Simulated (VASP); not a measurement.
Computed with r2SCAN meta-GGA, VASP's PBE PAW potentials (set 64) (plane waves; VASP).

VASP input:

File POSCAR:
```
LiNbO3
1.0
  2.5933614931   1.4972776644   4.5542249096
 -2.5933614931   1.4972776644   4.5542249096
  0.0000000000  -2.9945562959   4.5542249039
Li Nb O
2 2 6
Cartesian
  0.0000000000  -0.0000002418   3.4156686808
  0.0000000000  -0.0000007253  10.2470060423
  0.0000000000  -0.0000004835   6.8313373616
  0.0000000000  -2.9945562959   4.5542249039
 -0.6312038892  -1.4972783897   5.6927811327
  0.6312038892   1.4972774226   7.9698935904
  1.6122826911   0.2019999762   5.6927811349
 -1.6122826911  -0.2020009433   7.9698935882
 -0.9810788020   1.2952772046   5.6927811363
  0.9810788020  -1.2952781717   7.9698935868
```

KPOINTS:
```
Automatic mesh
0
Gamma
6 6 6
0 0 0
```

### INCAR
```
ALGO = Normal
EDIFF = 1E-7
ENCUT = 520
ISIF = 2
ISMEAR = -5
LASPH = .TRUE.
LCHARG = .FALSE.
LEFG = .TRUE.
LMAXMIX = 4
LMIXTAU = .TRUE.
LORBIT = 11
LREAL = .FALSE.
LWAVE = .FALSE.
METAGGA = R2SCAN
NEDOS = 601
NELM = 100
PREC = Accurate
SYSTEM = LiNbO3
```

### KPOINTS_OPT
```
k-points along high-symmetry lines
8
Line-mode
Reciprocal
  0.000000   0.000000   0.000000 ! GAMMA
  0.500000   0.500000   0.500000 ! T

  0.500000   0.500000   0.500000 ! T
  0.761508   0.238492   0.500000 ! H_2

  0.500000  -0.238492   0.238492 ! H_0
  0.500000   0.000000   0.000000 ! L

  0.500000   0.000000   0.000000 ! L
  0.000000   0.000000   0.000000 ! GAMMA

  0.000000   0.000000   0.000000 ! GAMMA
  0.369246  -0.369246   0.000000 ! S_0

  0.630754   0.000000   0.369246 ! S_2
  0.500000   0.000000   0.500000 ! F

  0.500000   0.000000   0.500000 ! F
  0.000000   0.000000   0.000000 ! GAMMA
```

POTCAR, in this order: Li_sv Nb_sv O (PBE.64 set). Program: vasp_std.

Q: Estimate the energy per atom (σ→0), band gap (over mesh and band path).

A: 
```yaml
energy per atom (σ→0): -11.831 eV/atom
band gap (over mesh and band path): 2.97 eV
```

**OSZICAR**
```
...
DAV:  18    -0.118308221016E+03   -0.37888E-04   -0.28279E-05  3704   0.417E-02    0.668E-03
DAV:  19    -0.118308219733E+03    0.12833E-05   -0.56846E-06  3136   0.184E-02    0.544E-03
DAV:  20    -0.118308221360E+03   -0.16269E-05   -0.35737E-06  3368   0.130E-02    0.137E-03
DAV:  21    -0.118308221022E+03    0.33829E-06   -0.45573E-07  2584   0.499E-03    0.943E-04
DAV:  22    -0.118308221019E+03    0.26157E-08   -0.90558E-08  1352   0.271E-03
   1 F= -.11830822E+03 E0= -.11830822E+03  d E =0.000000E+00
       N       E                     dE             ncg
       N       E                     dE             ncg
```

The structure comes from a computed database's LiNbO3 entry (R-3c). This is the centrosymmetric, paraelectric structure, not the ferroelectric R3c ground state. It was relaxed first, and symmetry keeps it from turning polar.
